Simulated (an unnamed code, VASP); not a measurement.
## W (linear W chain) in two plane-wave programs

One calculation is typed for both programs; each brings its own data sets. How far apart do they land? The cell is taken from a series of runs on this material, whose earlier steps may have relaxed, scaled, displaced or heated it; both programs get it as it stands.

Calculated with the unnamed code; plane waves, with VASP 6.6.1 beside it; RPBE.

## Step 1: Set-up

The cell holds 1 atom: 1 W. Cell: a = 7.500 Å, b = 7.500 Å, c = 2.030 Å, α = 90.0°, β = 90.0°, γ = 90.0°. Vacuum lies along a and b. The structure's axis is c.

## Step 2: unnamed code: single point, RPBE, pair 1

The unnamed code runs on its default PAW (the set named soft_2) files.

With cell and atoms fixed, the geometry can't cause a difference; cores, projectors, grids and the points listed under the comparison can.

The input, input.yaml:

```yaml
crystal:
  lattice:
    - [7.5, 0.0, 0.0]
    - [0.0, 7.5, 0.0]
    - [0.0, 0.0, 2.0301168897]
  atoms:
    - { symbol: W, position: [0.5, 0.5, 0.0], spin: 2.0 }
magnetization:
  spin_polarized: true
kpoints:
  mp_grid: { grid: [1, 1, 40] }
scf:
  occupations: { method: fermi_dirac, width: 0.05 }
hamiltonian:
  xc: rpbe
output:
  transmission:
    e_range: [-2, 2]
    de: 0.035
    kmesh: [1, 1]
    reduced_basis: true
    leads: [[0, 0]]
  stress: true
```

Launch:

```sh
> dft run input.yaml --threads 4 --pin off --max-ram 8192MiB --backend cpu --events-out ev --progress --plain --runs-dir out
```

Numbers of over 12 decimals in the logs are rounded to 6 here.

Log:

```text
Engine: dft, x86_64-unknown-linux-gnu
Pseudopotentials: kind: paw
Pseudopotential: W, paw, valence charge 14, recommended cutoff 420 eV (normal), W.paw
Functional definition: RPBE
  parameter kappa = 0.804
  parameter beta = 0.066725
  exchange = rpbe_x(kappa = kappa, mu = beta*pi^2/3)
  correlation = pbe_c(beta = beta)
Crystal: 1 atoms, lattice volume = 114.194 Å³
Basis set: ecut = 420 eV, 2239 PW (Γ)
Bands: 12, of which v1, the nominal top of the filled ones, is band 7 counted from 1 (6 counted from 0)
Symmetry: 16 space group operations
Space group: P4/mmm (ITA 123), of the structure as read, at distance tolerance 4.9e-5 Å
Magnetic group: BNS 123.339 (UNI 999), of the structure as read, at distance tolerance 4.9e-5 Å
k-points: 21 of 40
Non-local potential: W, projectors of the file, l = 0: 3, l = 1: 2, l = 2: 2, l = 3: 1
PAW form: soft (Blöchl's): semilocal exchange-correlation on the pseudo side does not see the compensation charge
PAW frozen core: W, regenerated for the run's functional, and the local potential with it (the file was generated under x = pbe(κ = 0.804, μ = 0.219515), c = pbe(β = 0.066725))
PAW one-centre angular grid: W, 590 points (default); XC on 64 Gauss nodes
Initial density: superposition of atomic densities (neutral atoms: chi_scale 0, normalization atom)
Starting moments: Σ|m| = 2 μB on 1 of 1 site
Initial wavefunctions: pseudopotential atomic-orbital guess
Functional: x = rpbe, c = pbe(β = 0.066725)
SCF iter   1: F=—  HF=-10389.388167 eV  |F-HF|=—  |Δ(HF+E_count)|=         —  Δρ=3.28e-2 (↑2.05e-2 ↓3.28e-2)  dr2=1.78e0  dr2_m=5.28e-1  M=0.481 μB ∫|m|=0.483 μB  β_m=0.30  ethr=3.10e-3  ⟨swp⟩=6.8  Hψ=3281  notcnv=0
Mixer restart at iter 1: flushing history
preconditioner: auto → LDOS  [metal: Δε(μ)=0.062 eV  Ē_g=6.905 eV  σ=0.050 eV  W_gap=0.30  n_scr=20 (ndim 8)  ℏωp=8.5 eV  f_vac=0.606  D(μ)=1.60/eV (n_scr^D=8)]
spin=Collinear: LDOS preconditioning applied to the charge; magnetization (m = ρ↑ − ρ↓) channel mixes plain (no charge-response kernel on spin).
SCF iter   2: F=—  HF=-10390.142067 eV  |F-HF|=—  |Δ(HF+E_count)|=   7.54e-1  Δρ=2.34e-2 (↑1.61e-2 ↓2.34e-2)  dr2=5.66e-1  dr2_m=3.45e-1  M=0.319 μB ∫|m|=0.321 μB  β_m=0.55  ethr=3.10e-3  ⟨swp⟩=2.8  Hψ=1209  notcnv=0  defer=27
SCF iter   3: F=—  HF=-10390.974944 eV  |F-HF|=—  |Δ(HF+E_count)|=   8.33e-1  Δρ=4.22e-3 (↑4.22e-3 ↓4.07e-3)  dr2=4.86e-3  dr2_m=1.63e-2  M=0.127 μB ∫|m|=0.128 μB  β_m=0.63  ethr=3.10e-3  ⟨swp⟩=3.3  Hψ=1087  notcnv=0  defer=27
SCF iter   4: F=—  HF=-10391.012149 eV  |F-HF|=—  |Δ(HF+E_count)|=   3.72e-2  Δρ=1.27e-3 (↑1.27e-3 ↓1.06e-3)  dr2=9.31e-4  dr2_m=1.15e-3  M=0.071 μB ∫|m|=0.071 μB  β_m=0.81  ethr=3.47e-5  ⟨swp⟩=2.6  Hψ=1199  notcnv=0  defer=28
SCF iter   5: F=—  HF=-10391.015030 eV  |F-HF|=—  |Δ(HF+E_count)|=   2.88e-3  Δρ=2.90e-4 (↑2.90e-4 ↓2.89e-4)  dr2=6.89e-6  dr2_m=8.53e-5  M=0.027 μB ∫|m|=0.028 μB  β_m=0.91  ethr=6.65e-6  ⟨swp⟩=2.3  Hψ=921  notcnv=0  defer=27
SCF iter   6: F=—  HF=-10391.015230 eV  |F-HF|=—  |Δ(HF+E_count)|=   2.00e-4  Δρ=1.12e-4 (↑9.12e-5 ↓1.12e-4)  dr2=3.09e-6  dr2_m=9.82e-6  M=0.010 μB ∫|m|=0.010 μB  β_m=0.95  ethr=4.92e-8  ⟨swp⟩=3.0  Hψ=995  notcnv=0  defer=27
SCF iter   7: F=—  HF=-10391.015261 eV  |F-HF|=—  |Δ(HF+E_count)|=   3.09e-5  Δρ=2.26e-5 (↑2.26e-5 ↓2.10e-5)  dr2=3.94e-7  dr2_m=3.27e-7  M=0.002 μB ∫|m|=0.002 μB  β_m=0.94  ethr=2.21e-8  ⟨swp⟩=2.9  Hψ=1005  notcnv=0  defer=27
SCF iter   8: F=—  HF=-10391.015262 eV  |F-HF|=—  |Δ(HF+E_count)|=   1.15e-6  Δρ=6.70e-6 (↑5.23e-6 ↓6.70e-6)  dr2=1.79e-8  dr2_m=3.24e-8  M=0.000 μB ∫|m|=0.000 μB  β_m=0.95  ethr=2.81e-9  ⟨swp⟩=2.1  Hψ=787  notcnv=0  defer=27
SCF iter   9: F=—  HF=-10391.015262 eV  |F-HF|=—  |Δ(HF+E_count)|=   9.03e-8  Δρ=8.93e-7 (↑8.93e-7 ↓7.73e-7)  dr2=8.03e-10  dr2_m=4.61e-10  M=0.000 μB ∫|m|=0.000 μB  β_m=0.98  ethr=1.28e-10  ⟨swp⟩=2.4  Hψ=805  notcnv=0  defer=27
SCF iter  10: F=—  HF=-10391.015262 eV  |F-HF|=—  |Δ(HF+E_count)|=   2.45e-9  Δρ=1.20e-7 (↑1.13e-7 ↓1.20e-7)  dr2=1.02e-11  dr2_m=1.21e-11  M=-0.000 μB ∫|m|=0.000 μB  β_m=0.98  ethr=5.74e-12  ⟨swp⟩=2.2  Hψ=826  notcnv=0  defer=27
SCF iter  11: F=-10391.015262 eV  HF=-10391.015262 eV  |F-HF|=3.64e-12  |Δ(HF+E_count)|=  2.73e-11  Δρ=2.31e-8 (↑2.29e-8 ↓2.31e-8)  dr2=2.36e-13  dr2_m=5.10e-13  M=-0.000 μB ∫|m|=0.000 μB  ethr=1.00e-12  ⟨swp⟩=3.4  Hψ=1758  notcnv=0
SCF 1 converged in 11 iterations: F = -10391.015262 eV  dr2 = 2.36e-13
  greatest PAW one-centre occupation: 0.999 electrons in one spin orbital (limit 2), on the W atom at site 0 (counted from 0), in its partial waves of l = 0
WARN: the starting moments were not kept: the SCF closed with an absolute magnetisation of 1.9e-6 μB, where they sum to 2 μB in size (1 site). That is at most 0.1 of that sum. Measured as dr2_m measures the in/out step, that magnetisation stands 7.3e-13 eV from none, at or under the dr2_threshold of 1.0e-7 eV: it is no larger than a step whose dr2_m would equal this threshold. The system may hold no moment; this SCF  [...]
transmission: 6 of 36 steps passed
transmission: 9 of 36 steps passed
[...]
transmission: 36 of 36 steps passed
SCF converged after 11 iterations
Magnetization: -0.0000 μB (7.0000 up, 7.0000 down)
Absolute magnetization: 0.0000 μB (∫|ρ↑−ρ↓|, with the PAW one-centre terms)
Spin contamination: 0.0000 ħ² per cell (⟨S²⟩ above its minimum at these occupations)
Per-site moments (μB) at R_I (Å): [(-5.303988919002755e-7, 0.837423)]
Free energy (F): -10391.015262 eV
Harris-Foulkes:  -10391.015262 eV  (|F-HF|=3.64e-12)
Internal energy: -10391.004532 eV  (E = F + TS)
E sigma→0 (E₀):  -10391.009897 eV
Entropy (-TS):   -0.010730 eV (-10.730 meV/atom)
Fermi energy:    -0.670814 eV
--- Per-component energies (eV) ---
  E_band       = -398.466159
  E_kinetic    = 456.625636
  E_local      = -3192.562681  (includes V_loc(G=0)·N_el)
  E_nonlocal   = 8.361071
  E_hartree    = 1346.207046
  E_xc         = -265.220937
  E_vxc        = -235.711499  (∫ρ·V_xc dr)
  E_paw        = -8578.049280  (= ΣΔE_a)
  E_vpaw       = -127.592689  (= ΣTr[D̂ρ^β])
  E_aug_tail   = -0.000064  (compensation charges beyond the density's cutoff)
  E_ewald      = -166.347749
  E_core_change = -0.017574  (= ΣΔE_core)
  E_smearing   = -0.010730  (= −TS)
  E_closure    = 0.000000  (closes the sum)
  Σ components = -10391.015262   (vs F -10391.015262, Δ=0.00e0)
--- Stress (GPa, compression-positive) ---
       -0.238108       0.000000       0.000000
        0.000000      -0.238108       0.000000
        0.000000       0.000000      28.947994
  P = ⅓ Tr σ = 9.4906 GPa (94.906 kbar)
--- Band table (eV; the first three rows and the last of 42) ---
  k-point 0 ↑: bands = [... 3 lower, -34.5967, -6.4107, -3.6957, -2.0141, -1.9906, 1.2931, 1.2931, 3.1256, ... 1 higher]
  k-point 1 ↑: bands = [... 3 lower, -34.6709, -6.2862, -3.6732, -1.9963, -1.9728, 1.2930, 1.2930, 3.1484, ... 1 higher]
  k-point 2 ↑: bands = [... 3 lower, -34.8887, -5.9181, -3.6057, -1.9429, -1.9196, 1.2885, 1.2885, 3.2169, ... 1 higher]
  k-point 20 ↓: bands = [... 3 lower, -37.7258, -5.7499, -5.7499, 2.0788, 2.0809, 3.1341, 6.5162, 10.4341, ... 1 higher]
--- Transmission ---
  basis      : 497 plane waves across, 3 finite elements along
  points     : 1, standing for a mesh of 1 x 1
  filling    : by the input's occupations and mesh, since the crystals that have channels conduct as metals do. If one of these is a semiconductor, that mesh has misplaced its level
  energies   : 115 from -2.000000 to 1.990000 eV about the Fermi level, 0.035000 eV apart; the leads are filled to 0.000000 eV, and channels, transmission and decay are at -0.005000 eV
  crystal 0  : W1, at the sites [0, 0], period 2.0301 Å: whole cells are its period
    offset         : up to 0.0000 Å between an atom of the period and one for which it stands
    filled         : 21.0 meV under the level at which it is neutral
    channels       : 6.000000e0 up, 6.000000e0 down
    conductance    : 8.2646e14 S/m² at 300 K; may be off by some 0.0 % by where its bands' edges are placed, 0.0 % from the distance to neutral
```

It took 22 s on 4 threads of Intel Xeon Platinum 8488C (Sapphire Rapids), shared host.

## Step 3: VASP: single point, RPBE, pair 1

The same cell, functional, mesh and smearing now go to VASP, with its own data sets.

Lines of VASP's logs that name or quote its potential files are left out.

The input, INCAR:

```
SYSTEM = W
PREC = Accurate
ENCUT = 600
EDIFF = 1E-06
NELM = 200
ISMEAR = -1
SIGMA = 0.05
LREAL = .FALSE.
ALGO = Normal
GGA = RP
NBANDS = 9
ISPIN = 2
MAGMOM = -0
LASPH = .TRUE.
LMAXMIX = 4
LORBIT = 11
LWAVE = .FALSE.
LCHARG = .FALSE.
ISIF = 2
GGA_COMPAT = .FALSE.
```

The input, POSCAR:

```
W
1.0
    7.5000000000      0.0000000000      0.0000000000
    0.0000000000      7.5000000000      0.0000000000
    0.0000000000      0.0000000000      2.0301168897
W
1
Direct
    0.5000000000      0.5000000000      0.0000000000
```

The input, KPOINTS:

```
Automatic mesh
0
Gamma
1 1 40
0 0 0
```

The projector-augmented-wave data sets are W (PBE family, release 64).

Launch:

```sh
> mpirun -np 1 vasp_std
```

Log:

```text
[banner, memory and clock lines left out]
running    1 mpi-ranks, on    1 nodes
 distrk:  each k-point on    1 cores,    1 groups
 distr:  one band on    1 cores,    1 groups

 POSCAR found type information on POSCAR W
 POSCAR found :  1 types and       1 ions
|                                                                             |
|               ----> ADVICE to this user running VASP <----                  |
|                                                                             |
|     You enforced a specific xc type in the INCAR file but a different       |
|     [... a line on the potential file left out ...]
|     I HOPE YOU KNOW WHAT YOU ARE DOING!                                     |
|                                                                             |

 LDA part: xc-table for (Slater+PW92), standard interpolation
 POSCAR, INCAR and KPOINTS ok, starting setup
 FFT: planning ... GRIDC
 FFT: planning ... GRID_SOFT
 FFT: planning ... GRID
 WAVECAR not read
 entering main loop
       N       E                     dE             d eps       ncg     rms          rms(c)
DAV:   1     0.286201801547E+02    0.28620E+02   -0.21048E+03   756   0.511E+02
DAV:   2    -0.511144202154E+01   -0.33732E+02   -0.29013E+02  1312   0.751E+01
DAV:   3    -0.694712163931E+01   -0.18357E+01   -0.17463E+01   867   0.273E+01
DAV:   4    -0.696470801886E+01   -0.17586E-01   -0.17563E-01  1096   0.251E+00
DAV:   5    -0.696488608379E+01   -0.17806E-03   -0.17805E-03   953   0.166E-01    0.106E+01
DAV:   6    -0.665563216975E+01    0.30925E+00   -0.35463E-01   899   0.283E+00    0.722E+00
DAV:   7    -0.658744135981E+01    0.68191E-01   -0.20328E-01   980   0.219E+00    0.683E-01
DAV:   8    -0.658432926510E+01    0.31121E-02   -0.40313E-03   829   0.445E-01    0.168E-01
DAV:   9    -0.658295343786E+01    0.13758E-02   -0.37202E-03   774   0.396E-01    0.454E-02
DAV:  10    -0.658260931346E+01    0.34412E-03   -0.78061E-04   822   0.140E-01    0.226E-02
DAV:  11    -0.658250910464E+01    0.10021E-03   -0.20408E-04   765   0.102E-01    0.168E-02
DAV:  12    -0.658249685856E+01    0.12246E-04   -0.92207E-05   764   0.741E-02    0.561E-03
DAV:  13    -0.658249284800E+01    0.40106E-05   -0.12569E-05   767   0.295E-02    0.353E-03
DAV:  14    -0.658248588376E+01    0.69642E-05   -0.17421E-05   759   0.287E-02    0.131E-03
DAV:  15    -0.658248570432E+01    0.17944E-06   -0.85008E-07   814   0.839E-03
   1 F= -.65824857E+01 E0= -.65773144E+01  d E =-.103425E-01  mag=     0.0000
```

Hardware: 1 MPI rank of AMD EPYC 7R43 (Zen 3), shared host.

Parts of OUTCAR (step 3):

```text
ion  position               nearest neighbor table
   1  0.500  0.500  0.000-

  LATTYP: Found a simple tetragonal cell.
 ALAT       =     7.5000000000
 C/A-ratio  =     0.2706822520

 Subroutine GETGRP returns: Found 16 space group operations
 (whereof 16 operations were pure point group operations)

The static configuration has the point symmetry D_4h.

 Found     21 irreducible k-points:

   k-points           NKPTS =     21   k-points in BZ     NKDIM =     21   number of bands    NBANDS=      9

   dimension x,y,z NGX =    60 NGY =   60 NGZ =   16
   dimension x,y,z NGXF=   120 NGYF=  120 NGZF=   32

   ENCUT  =  600.0 eV  44.10 Ry    6.64 a.u.  14.98 14.98  4.05*2*pi/ulx,y,z

   NELECT =       6.0000    total number of electrons

 k-points in reciprocal lattice and weights: Automatic mesh
   0.00000000  0.00000000  0.00000000       0.025
   0.00000000  0.00000000  0.02500000       0.050
   0.00000000  0.00000000  0.05000000       0.050
   0.00000000  0.00000000  0.07500000       0.050
   0.00000000  0.00000000  0.10000000       0.050
   0.00000000  0.00000000  0.12500000       0.050
   0.00000000  0.00000000  0.15000000       0.050
   0.00000000  0.00000000  0.17500000       0.050
   0.00000000  0.00000000  0.20000000       0.050
[...]
0.00000000  0.00000000  0.47500000       0.050
   0.00000000  0.00000000  0.50000000       0.025

 average (electrostatic) potential at core
       1 -47.7947

 E-fermi :  -2.7146

 spin component 1
 k-point     1 :       0.0000    0.0000    0.0000
  band No.  band energies     occupation
      1      -8.5191      1.00000
      2      -5.7511      1.00000
      3      -4.0696      1.00000
      4      -4.0459      1.00000
      5      -0.7773      0.00000
      6      -0.7773      0.00000
      7       1.0691      0.00000
      8       2.5417      0.00000
      9       4.0047      0.00000

 k-point     2 :       0.0000    0.0000    0.0250
  band No.  band energies     occupation
      1      -8.4086      1.00000
      2      -5.7285      1.00000
      3      -4.0516      1.00000
      4      -4.0280      1.00000
      5      -0.7781      0.00000
      6      -0.7781      0.00000
      7       1.0919      0.00000
      8       2.5634      0.00000
      9       4.0083      0.00000

 k-point     3 :       0.0000    0.0000    0.0500
  band No.  band energies     occupation
      1      -8.0794      1.00000
      2      -5.6604      1.00000
      3      -3.9979      1.00000
      4      -3.9745      1.00000
      5      -0.7846      0.00000
      6      -0.7846      0.00000
      7       1.1605      0.00000
      8       2.6286      0.00000
      9       4.0044      0.00000

 k-point     4 :       0.0000    0.0000    0.0750
  band No.  band energies     occupation
      1      -7.5394      1.00000
      2      -5.5463      1.00000
      3      -3.9087      1.00000
      4      -3.8857      1.00000
      5      -0.8107      0.00000
      6      -0.8107      0.00000
      7       1.2749      0.00000
      8       2.7371      0.00000
      9       3.9327      0.00000

 k-point     5 :       0.0000    0.0000    0.1000
  band No.  band energies     occupation
      1      -6.8025      1.00000
      2      -5.3838      1.00000
      3      -3.7849      1.00000
      4      -3.7624      1.00000
      5      -0.8827      0.00000
      6      -0.8827      0.00000
      7       1.4352      0.00000
      8       2.8889      0.00000
      9       3.6867      0.00000

 k-point     6 :       0.0000    0.0000    0.1250
  band No.  band energies     occupation
      1      -5.8996      1.00000
      2      -5.1584      1.00000
      3      -3.6273      1.00000
      4      -3.6055      1.00000
      5      -1.0413      0.00000
      6      -1.0413      0.00000
      7       1.6416      0.00000
      8       3.0837      0.00000
      9       3.3033      0.00000

  Total       -0.1722159     -0.1722159     10.9369346     -0.0000000      0.0000000      0.0000000
  in kB       -2.4162408     -2.4162408    153.4484932     -0.0000000      0.0000000      0.0000000
  external PRESSURE =      49.5386705 kB  Pullay stress =       0.0000000 kB

  energy-cutoff  :      600.00
  volume of cell :      114.19
      direct lattice vectors                 reciprocal lattice vectors
     7.500000000  0.000000000  0.000000000     0.133333333  0.000000000  0.000000000
     0.000000000  7.500000000  0.000000000     0.000000000  0.133333333  0.000000000
     0.000000000  0.000000000  2.030116890     0.000000000  0.000000000  0.492582474

 POSITION                                       TOTAL-FORCE (eV/Angst)
 -----------------------------------------------------------------------------------
      3.75000      3.75000      0.00000         0.000000      0.000000      0.000000
 -----------------------------------------------------------------------------------
    total drift:                                0.000000      0.000000     -0.000000

  FREE ENERGIE OF THE ION-ELECTRON SYSTEM (eV)
  ---------------------------------------------------
  free  energy   TOTEN  =        -6.5824857043 eV

  energy  without entropy=       -6.5721431863  energy(sigma->0) =       -6.57731445

 total charge
# of ion       s       p       d       tot
------------------------------------------
    1        0.721   0.246   4.785   5.752

 magnetization (x)
# of ion       s       p       d       tot
------------------------------------------
    1        0.000  -0.000  -0.000   0.000

[... 6 further parts left out ...]
```

The data set W keeps the semicore shell frozen, which is cheaper and a little less accurate.

## Step 4: Comparison

Known differences besides the potentials themselves: the data sets hold 14 valence electrons in the unnamed code (on its default PAW (the set named soft_2) files) and 6 in VASP; the cutoff is 420 eV in the unnamed code and 600 eV in VASP; the unnamed code makes its cores anew for this functional, VASP keeps those of its PBE data sets. Total energies have different zeros and are not compared.

Compared:

| quantity | unnamed code | VASP | difference |
| --- | --- | --- | --- |
| pressure (GPa) | 9.49 | 4.95 | +4.54 |

## Step 5: What the set-up changes

Further runs change the set-up of one program: the unnamed code's method, potentials or start, or VASP's data sets, cutoff or form of LDA. The table gives that difference for each run.

| run | pressure (GPa) |
| --- | --- |
| as above | 4.5 |
| VASP with the data sets W_sv and a cutoff of 500 eV | -0.75 |

## Step 6: unnamed code: single point, RPBE, pair 2

With cell and atoms fixed, the geometry can't cause a difference; cores, projectors, grids and the points listed under the comparison can. The cell compared in this pair holds 140.15 Å³, against 114.19 Å³ for the pair before.

The cell is taken from a series of runs on this material, whose earlier steps may have relaxed, scaled, displaced or heated it; both programs get it as it stands.

Changes to input.yaml since step 2:

```diff
@@ -4,3 +4,3 @@
     - [0.0, 7.5, 0.0]
-    - [0.0, 0.0, 2.0301168897]
+    - [0.0, 0.0, 2.4915070919]
   atoms:
@@ -10,3 +10,3 @@
 kpoints:
-  mp_grid: { grid: [1, 1, 40] }
+  mp_grid: { grid: [1, 1, 33] }
 scf:
```

Launch:

```sh
> dft run input.yaml --threads 4 --pin off --max-ram 8192MiB --backend cpu --events-out ev --progress --plain --runs-dir out
```

Log:

```text
[...]
Crystal: 1 atoms, lattice volume = 140.147 Å³
Basis set: ecut = 420 eV, 2745 PW (Γ)
Bands: 12, of which v1, the nominal top of the filled ones, is band 7 counted from 1 (6 counted from 0)
Symmetry: 16 space group operations
[...]
k-points: 17 of 33
[...]
Starting moments: Σ|m| = 2 μB on 1 of 1 site
[...]
--- Transmission ---
  basis      : 497 plane waves across, 4 finite elements along
  points     : 1, standing for a mesh of 1 x 1
[...]
crystal 0  : W1, at the sites [0, 0], period 2.4915 Å: whole cells are its period
[...]
filled         : 6.4 meV over the level at which it is neutral
    channels       : 6.000000e0 up, 4.000000e0 down
[...]
[key lines of the parts left out:]
SCF converged after 11 iterations
Magnetization: 2.0318 μB (8.0159 up, 5.9841 down)
Free energy (F): -10391.940920 eV
Fermi energy:    -1.159989 eV
P = ⅓ Tr σ = -1.3348 GPa (-13.348 kbar)
```

It took 25 s on 4 threads of Intel Xeon Platinum 8488C (Sapphire Rapids), shared host.

(Part 1 of 2 ends here.)

[Lines on the potential files, build, host, timing and source positions are cut from VASP's logs without a mark.]

[Logs are printed without paths, hosts, clocks, repeated set-up lines and the standing remarks that a program may print on its own settings, such as how far it seeks lower states.]

[Hosts, paths, dates, database ids (printed as entryN), source tags and the programs' standing remarks are cut or masked in the printed files.]

[VASP runs that did not converge can be left out without a line of their own.]
